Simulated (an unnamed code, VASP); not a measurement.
# Al9As9H10 (AlAs wire along [110], 36 atoms a period, H-terminated) in two plane-wave programs

One calculation is typed for both programs; each brings its own data sets. How far apart do they land? The structure shown is the end of the unnamed-code relaxation below.

Program: the unnamed code. Level of theory: plane waves, with VASP 6.6.1 beside it; PBE. Results are calculated unless marked as measured.

**1. Set-up**

The cell holds 56 atoms: 20 H, 18 Al and 18 As. Its edges and angles: a = 24.359 Å, b = 23.545 Å, c = 4.158 Å, α = 90.0°, β = 90.0°, γ = 90.0°. Vacuum lies along a and b. The structure's axis is c.

**2. The unnamed code: relaxation, PBE**

The unnamed code runs on its PAW soft_1 files.

This run makes the geometry at which the two programs are then compared.

The input, input.yaml:

```yaml
crystal:
  lattice:
    - [24.359, 0.0, 0.0]
    - [0.0, 23.545, 0.0]
    - [0.0, 0.0, 4.0517218562]
  atoms:
    - { symbol: H, position: [0.197912599, 0.402530592, 0.0] }
    - { symbol: Al, position: [0.235124304, 0.456975257, 0.0] }
    - { symbol: As, position: [0.411547802, 0.198848997, 0.0] }
    - { symbol: As, position: [0.411547802, 0.37093317, 0.0] }
    - { symbol: H, position: [0.448285473, 0.145097895, 0.0] }
    - { symbol: Al, position: [0.470355635, 0.284891083, 0.0] }
    - { symbol: Al, position: [0.470355635, 0.456975257, 0.0] }
    - { symbol: As, position: [0.646779134, 0.198848997, 0.0] }
    - { symbol: As, position: [0.646779134, 0.37093317, 0.0] }
    - { symbol: H, position: [0.683516804, 0.145097895, 0.0] }
    - { symbol: Al, position: [0.705586967, 0.284891083, 0.0] }
    - { symbol: Al, position: [0.705586967, 0.456975257, 0.0] }
    - { symbol: H, position: [0.860414337, 0.543017343, 0.183616083] }
    - { symbol: H, position: [0.257194466, 0.284891083, 0.187646451] }
    - { symbol: H, position: [0.1395788, 0.543017343, 0.312353549] }
    - { symbol: H, position: [0.742798672, 0.284891083, 0.316383917] }
    - { symbol: As, position: [0.293932137, 0.284891083, 0.5] }
    - { symbol: As, position: [0.293932137, 0.62905943, 0.5] }
    - { symbol: As, position: [0.293932137, 0.456975257, 0.5] }
    - { symbol: H, position: [0.315528264, 0.144404332, 0.5] }
    - { symbol: H, position: [0.315528264, 0.769546181, 0.5] }
    - { symbol: Al, position: [0.35273997, 0.198848997, 0.5] }
    - { symbol: Al, position: [0.35273997, 0.37093317, 0.5] }
    - { symbol: Al, position: [0.35273997, 0.543017343, 0.5] }
    - { symbol: Al, position: [0.35273997, 0.715101516, 0.5] }
    - { symbol: As, position: [0.529163468, 0.284891083, 0.5] }
    - { symbol: As, position: [0.529163468, 0.62905943, 0.5] }
    - { symbol: As, position: [0.529163468, 0.456975257, 0.5] }
    - { symbol: As, position: [0.529163468, 0.801143603, 0.5] }
    - { symbol: H, position: [0.550759596, 0.144404332, 0.5] }
    - { symbol: H, position: [0.565901139, 0.854894705, 0.5] }
    - { symbol: Al, position: [0.587971301, 0.198848997, 0.5] }
    - { symbol: Al, position: [0.587971301, 0.37093317, 0.5] }
    - { symbol: Al, position: [0.587971301, 0.543017343, 0.5] }
    - { symbol: Al, position: [0.587971301, 0.715101516, 0.5] }
    - { symbol: As, position: [0.764394799, 0.62905943, 0.5] }
    - { symbol: As, position: [0.764394799, 0.456975257, 0.5] }
    - { symbol: H, position: [0.80113247, 0.682810532, 0.5] }
    - { symbol: H, position: [0.80113247, 0.403224154, 0.5] }
    - { symbol: Al, position: [0.823202632, 0.543017343, 0.5] }
    - { symbol: H, position: [0.742798672, 0.284891083, 0.683616083] }
    - { symbol: H, position: [0.1395788, 0.543017343, 0.687646451] }
    - { symbol: H, position: [0.257194466, 0.284891083, 0.812353549] }
    - { symbol: H, position: [0.860414337, 0.543017343, 0.816383917] }
    - { symbol: As, position: [0.176316471, 0.543017343, 0.0] }
    - { symbol: H, position: [0.197912599, 0.683504094, 0.0] }
    - { symbol: Al, position: [0.235124304, 0.62905943, 0.0] }
    - { symbol: As, position: [0.411547802, 0.543017343, 0.0] }
    - { symbol: As, position: [0.411547802, 0.715101516, 0.0] }
    - { symbol: H, position: [0.43314393, 0.855588268, 0.0] }
    - { symbol: Al, position: [0.470355635, 0.62905943, 0.0] }
    - { symbol: Al, position: [0.470355635, 0.801143603, 0.0] }
    - { symbol: As, position: [0.646779134, 0.543017343, 0.0] }
    - { symbol: As, position: [0.646779134, 0.715101516, 0.0] }
    - { symbol: H, position: [0.683516804, 0.768852618, 0.0] }
    - { symbol: Al, position: [0.705586967, 0.62905943, 0.0] }
kpoints:
  mp_grid: { grid: [1, 1, 20] }
scf:
  occupations: { method: fermi_dirac, width: 0.05 }
hamiltonian:
  xc: pbe
  pseudopotentials: { kind: paw, paw: { folder: soft_1 } }
relax:
  cell: { fix: [a, b, alpha, beta, gamma] }
  max_steps: 45
  f_tol: 0.03
```

Command:

```bash
dft run input.yaml --threads 16 --pin off --max-ram 61440MiB --backend cuda --events-out ev --progress --plain --runs-dir out --max-vram 78GiB
```

Numbers of over 12 decimals in the logs are rounded to 6 here.

The log of the run:

```text
Engine: dft, aarch64-unknown-linux-gnu
Pseudopotentials: kind: paw
Pseudopotential: H, paw, valence charge 1, recommended cutoff 420 eV (normal), soft_1/H.paw
Pseudopotential: Al, paw, valence charge 3, recommended cutoff 420 eV (normal), soft_1/Al.paw
Pseudopotential: As, paw, valence charge 15, recommended cutoff 420 eV (normal), soft_1/As.paw
Functional definition: PBE
  parameter kappa = 0.804
  parameter beta = 0.066725
  exchange = pbe_x(kappa = kappa, mu = beta*pi^2/3)
  correlation = pbe_c(beta = beta)
[...]
Crystal: 56 atoms, lattice volume = 2323.795 Å³
Basis set: ecut = 420 eV, 45407 PW (Γ), exchange–correlation on 360×320×60 points (8 copies of the dense FFT grid, shifted against one another)
Bands: 228, of which v1, the nominal top of the filled ones, is band 172 counted from 1 (171 counted from 0)
Symmetry: 2 space group operations
Space group: Pm (ITA 6), of the structure as read, at distance tolerance 1.3e-4 Å
k-points: 11 of 20
Non-local potential: H, projectors of the file, l = 0: 2, l = 1: 1
Non-local potential: Al, projectors of the file, l = 0: 2, l = 1: 2, l = 2: 1
Non-local potential: As, projectors of the file, l = 0: 2, l = 1: 2, l = 2: 3, l = 3: 1
PAW form: soft (Blöchl's): semilocal exchange-correlation on the pseudo side does not see the compensation charge
PAW one-centre angular grid: H, 110 points (default); XC on 64 Gauss nodes
PAW one-centre angular grid: Al, 110 points (default); XC on 64 Gauss nodes
PAW one-centre angular grid: As, 590 points (default); XC on 64 Gauss nodes
Initial density: superposition of atomic densities (neutral atoms: chi_scale 0, normalization atom)
Initial wavefunctions: pseudopotential atomic-orbital guess
[...]
Functional: x = pbe(κ = 0.804, μ = 0.219515), c = pbe(β = 0.066725)
SCF iter   1: F=—  HF=-97421.058478 eV  |F-HF|=—  |Δ(HF+E_count)|=         —  Δρ=3.56e-2  dr2=3.59e1  ethr=3.10e-3  ⟨swp⟩=7.0  Hψ=11059  notcnv=0  defer=12
preconditioner: auto → Resta (q_TF=auto, 1.984 Å⁻¹)  ε∞=2.2  [insulator: Δε(μ)=2.342 eV  Ē_g=9.198 eV  σ=0.050 eV  W_gap=1.00  n_scr=318 (ndim 8)  ℏωp=9.9 eV  f_vac=0.508  D(μ)=0.00/eV (n_scr^D=0)  ε∞_Penn≈2.2  vacuum switching on, ρ_ref=6.1e-3 e/Å³]
SCF iter   2: F=—  HF=-97411.941490 eV  |F-HF|=—  |Δ(HF+E_count)|=    9.12e0  Δρ=1.57e-2  dr2=7.87e0  ethr=3.10e-3  ⟨swp⟩=3.0  Hψ=3687  notcnv=0  defer=548
preconditioner: auto → LDOS  [insulator: Δε(μ)=0.148 eV  Ē_g=8.909 eV  σ=0.050 eV  W_gap=0.63  n_scr=318 (ndim 8)  ℏωp=9.9 eV  f_vac=0.517  D(μ)=2.45/eV (n_scr^D=8)  ε∞_Penn≈2.2  β→1.0]
SCF iter   3: F=—  HF=-97412.069511 eV  |F-HF|=—  |Δ(HF+E_count)|=   1.28e-1  Δρ=7.26e-3  dr2=1.08e1  ethr=2.29e-3  ⟨swp⟩=3.3  Hψ=3889  notcnv=0  defer=467
[...]
SCF iter  18: F=-97410.107760 eV  HF=-97410.107760 eV  |F-HF|=1.59e-7  |Δ(HF+E_count)|=   9.26e-8  Δρ=1.12e-6  dr2=4.09e-8  ethr=2.91e-11  ⟨swp⟩=4.0  Hψ=7133  notcnv=0
SCF 1 converged in 18 iterations: F = -97410.107760 eV  dr2 = 4.09e-8
  greatest PAW one-centre occupation: 0.999 electrons in one spin orbital (limit 2), on the As atom at site 16 (counted from 0), in its partial waves of l = 2
relax step   1: F+E_penalty+E_count = -97410.10776001 eV  Δ(F+E_penalty+E_count) = +0.000e0 eV  max|allowed force component| = 1.059e0 eV/Å  Δτ_max = 0.0000 Å  P = +0.340 GPa  Ω = 2323.795 Å³  fix = [a, b, alpha, beta, gamma]  reactions: a +0.090, b +0.075 GPa; gamma +0.015 GPa/rad  (18 SCF iters, dr2 threshold 1.00e-7 eV, accepted)
[... from here on, the SCF cycles and remarks between the steps are left out ...]
relax step   2: F+E_penalty+E_count = -97411.40611237 eV  Δ(F+E_penalty+E_count) = -1.298e0 eV  max|allowed force component| = 5.541e-1 eV/Å  Δτ_max = 0.1947 Å  P = -0.097 GPa  Ω = 2375.943 Å³  energy of the carried Pulay correction = -6.526e-3 eV  fix = [a, b, alpha, beta, gamma]  reactions: a -0.243, b +0.039 GPa; gamma +0.098 GPa/rad  (8 SCF iters, dr2 threshold 5.60e-6 eV, accepted)
relax step   3: F+E_penalty+E_count = -97411.52657899 eV  Δ(F+E_penalty+E_count) = -1.205e-1 eV  max|allowed force component| = 3.339e-1 eV/Å  Δτ_max = 0.1327 Å  P = -0.057 GPa  Ω = 2386.817 Å³  energy of the carried Pulay correction = -7.869e-3 eV  fix = [a, b, alpha, beta, gamma]  reactions: a -0.073, b -0.016 GPa; gamma -0.000 GPa/rad  (7 SCF iters, dr2 threshold 5.60e-6 eV, accepted)
relax step   4: F+E_penalty+E_count = -97411.54362397 eV  Δ(F+E_penalty+E_count) = -1.704e-2 eV  max|allowed force component| = 1.229e-1 eV/Å  Δτ_max = 0.0993 Å  P = +0.017 GPa  Ω = 2380.614 Å³  energy of the carried Pulay correction = -7.104e-3 eV  fix = [a, b, alpha, beta, gamma]  reactions: a -0.006, b +0.006 GPa; gamma -0.001 GPa/rad  (7 SCF iters, dr2 threshold 5.60e-6 eV, accepted)
relax step   5: F+E_penalty+E_count = -97411.54942101 eV  Δ(F+E_penalty+E_count) = -5.797e-3 eV  max|allowed force component| = 7.330e-2 eV/Å  Δτ_max = 0.0346 Å  P = -0.012 GPa  Ω = 2387.636 Å³  energy of the carried Pulay correction = -7.970e-3 eV  fix = [a, b, alpha, beta, gamma]  reactions: a -0.003, b -0.013 GPa; gamma +0.006 GPa/rad  (7 SCF iters, dr2 threshold 9.45e-7 eV, accepted)
relax step   6: F+E_penalty+E_count = -97411.55333670 eV  Δ(F+E_penalty+E_count) = -3.916e-3 eV  max|allowed force component| = 4.377e-2 eV/Å  Δτ_max = 0.0352 Å  P = -0.003 GPa  Ω = 2382.467 Å³  energy of the carried Pulay correction = -7.332e-3 eV  fix = [a, b, alpha, beta, gamma]  reactions: a -0.015, b -0.013 GPa; gamma -0.001 GPa/rad  (7 SCF iters, dr2 threshold 3.36e-7 eV, accepted)
relax step   7: F+E_penalty+E_count = -97411.55433565 eV  Δ(F+E_penalty+E_count) = -9.990e-4 eV  max|allowed force component| = 7.225e-3 eV/Å  Δτ_max = 0.0123 Å  P = -0.006 GPa  Ω = 2384.576 Å³  energy of the carried Pulay correction = -7.593e-3 eV  fix = [a, b, alpha, beta, gamma]  reactions: a -0.012, b -0.007 GPa; gamma -0.001 GPa/rad  (7 SCF iters, dr2 threshold 1.20e-7 eV, accepted)
relax step   8: F+E_penalty+E_count = -97411.56355040 eV  Δ(F+E_penalty+E_count) = -9.215e-3 eV  max|allowed force component| = 7.214e-3 eV/Å  Δτ_max = 0.0000 Å  P = -0.002 GPa  Ω = 2384.576 Å³  fix = [a, b, alpha, beta, gamma]  reactions: a -0.010, b -0.005 GPa; gamma -0.001 GPa/rad  stress off target by 8.91e-3 GPa on what of the cell is left free  SCF on the basis re-selected at this cell (its energy is not comparable with the rows above)  (7 SCF iters)
[...]
--- Relaxed structure (7 steps of the walk, 7 accepted, 1 SCFs on fresh bases) ---
  F+E_penalty+E_count = -97411.56355040 eV   max|allowed force component| = 7.214e-3 eV/Å   (the final SCF, on the basis selected at the relaxed cell)
  cell:  # Å, volume = 2384.5760 Å³
    - [24.359, 0, 0.0]
    - [0, 23.545, 0.0]
    - [0.0, 0.0, 4.157699]
  atoms:
    - { symbol: H, position: [0.200518, 0.394977, 0] }
    - { symbol: Al, position: [0.238678, 0.450088, 0] }
    - { symbol: As, position: [0.410127, 0.203212, 0] }
    - { symbol: As, position: [0.413115, 0.372142, 0] }
    - { symbol: H, position: [0.447523, 0.151473, 0] }
    - { symbol: Al, position: [0.474124, 0.287103, 0] }
    - { symbol: Al, position: [0.471476, 0.459864, 0] }
    - { symbol: As, position: [0.642242, 0.205461, 0] }
    - { symbol: As, position: [0.644686, 0.368227, 0] }
    - { symbol: H, position: [0.675307, 0.150439, 0] }
    - { symbol: Al, position: [0.711977, 0.285276, 0] }
    - { symbol: Al, position: [0.701524, 0.454317, 0] }
    - { symbol: H, position: [0.865412, 0.540222, 0.184430] }
    - { symbol: H, position: [0.263099, 0.285643, 0.229845] }
    - { symbol: H, position: [0.146072, 0.541424, 0.270352] }
    - { symbol: H, position: [0.747155, 0.286931, 0.313095] }
    - { symbol: As, position: [0.304939, 0.284925, 0.5] }
    - { symbol: As, position: [0.294634, 0.631743, 0.5] }
    - { symbol: As, position: [0.295091, 0.459305, 0.5] }
    - { symbol: H, position: [0.312978, 0.137775, 0.5] }
    - { symbol: H, position: [0.314246, 0.775296, 0.5] }
    - { symbol: Al, position: [0.354301, 0.189929, 0.5] }
    - { symbol: Al, position: [0.357517, 0.377757, 0.5] }
    - { symbol: Al, position: [0.353481, 0.546623, 0.5] }
    - { symbol: Al, position: [0.352188, 0.720198, 0.5] }
    - { symbol: As, position: [0.529400, 0.284837, 0.5] }
    - { symbol: As, position: [0.526591, 0.628618, 0.5] }
    - { symbol: As, position: [0.528061, 0.456987, 0.5] }
    - { symbol: As, position: [0.523741, 0.797557, 0.5] }
    - { symbol: H, position: [0.545929, 0.141120, 0.5] }
    - { symbol: H, position: [0.562070, 0.848668, 0.5] }
    - { symbol: Al, position: [0.585900, 0.195136, 0.5] }
    - { symbol: Al, position: [0.588900, 0.371050, 0.5] }
    - { symbol: Al, position: [0.586480, 0.543124, 0.5] }
    - { symbol: Al, position: [0.584622, 0.714154, 0.5] }
    - { symbol: As, position: [0.761452, 0.620296, 0.5] }
    - { symbol: As, position: [0.758264, 0.461577, 0.5] }
    - { symbol: H, position: [0.793646, 0.675786, 0.5] }
    - { symbol: H, position: [0.789029, 0.405286, 0.5] }
    - { symbol: Al, position: [0.831088, 0.538497, 0.5] }
    - { symbol: H, position: [0.747155, 0.286931, 0.686905] }
    - { symbol: H, position: [0.146072, 0.541424, 0.729648] }
    - { symbol: H, position: [0.263099, 0.285643, 0.770155] }
    - { symbol: H, position: [0.865412, 0.540222, 0.815570] }
    - { symbol: As, position: [0.187926, 0.543104, 0] }
    - { symbol: H, position: [0.193888, 0.687892, 0] }
    - { symbol: Al, position: [0.238031, 0.638184, 0] }
    - { symbol: As, position: [0.410724, 0.544635, 0] }
    - { symbol: As, position: [0.410256, 0.716774, 0] }
    - { symbol: H, position: [0.432711, 0.863196, 0] }
    - { symbol: Al, position: [0.468710, 0.631806, 0] }
    - { symbol: Al, position: [0.465753, 0.804921, 0] }
    - { symbol: As, position: [0.643687, 0.542196, 0] }
    - { symbol: As, position: [0.641982, 0.709272, 0] }
    - { symbol: H, position: [0.677430, 0.762567, 0] }
    - { symbol: Al, position: [0.705166, 0.625479, 0] }
```

Wall time 22 s (1 × NVIDIA GB200 (shared by up to 2 runs) with 16 threads of Arm Neoverse V2, shared host); peak memory 1.6 GiB.

(Continued in part 2 of 2.)

[Lines on the potential files, build, host, timing and source positions are cut from VASP's logs without a mark.]

[Logs are printed without paths, hosts, clocks, repeated set-up lines and the standing remarks that a program may print on its own settings, such as how far it seeks lower states.]

[Hosts, paths, dates, database ids (printed as entryN), source tags and the programs' standing remarks are cut or masked in the printed files.]

[VASP runs that did not converge can be left out without a line of their own.]
